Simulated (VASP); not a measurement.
Given:

ZrN is taken in the cubic space group Fm-3m (No. 225), the rock salt structure, Pearson symbol cF8. Conventional cell: a = 4.596 Å, b = 4.596 Å, c = 4.596 Å, α = 90.00°, β = 90.00°, γ = 90.00°. Zr on 4a has 6 N at 2.298 Å (octahedral). N on 4b is coordinated by 6 Zr at 2.298 Å (octahedral). (Neighbours: up to the widest gap in distance over summed covalent radii, below 1.35, at either atom; cation-cation and far metal-metal contacts left out.)
(The calculation used a cell of 2 atoms; values per cell refer to that cell.)

Calculation: PBE GGA, VASP's PBE PAW potentials (set 64) (plane waves; VASP 6.6.1). Run with 600 eV cut-off, 12×12×12 Γ-centred mesh, first-order Methfessel-Paxton smearing of 0.10 eV, potentials Zr_sv N.

Each relaxation starts from this cell; other phases were not tried.

Task: The cell is relaxed at 15 GPa. What happens?

Result: The volume per atom goes from 12.13 to 11.50 Å³ (-5.2 %), and the cell becomes a = b = c = 4.5142 Å, α = β = γ = 90.00°, space group Fm-3m.

Task: The cell is relaxed at 30 GPa. What happens?

Result: The volume per atom goes from 12.13 to 11.00 Å³ (-9.3 %), and the cell becomes a = b = c = 4.448 Å, α = β = γ = 90.00°, space group Fm-3m.

Failed runs are left out, and for metals the shear rows, which the mesh's noise covers.

The compound is ZrN in the rock salt structure. The electron count is odd and the run is not spin-polarised, which forces a metal.
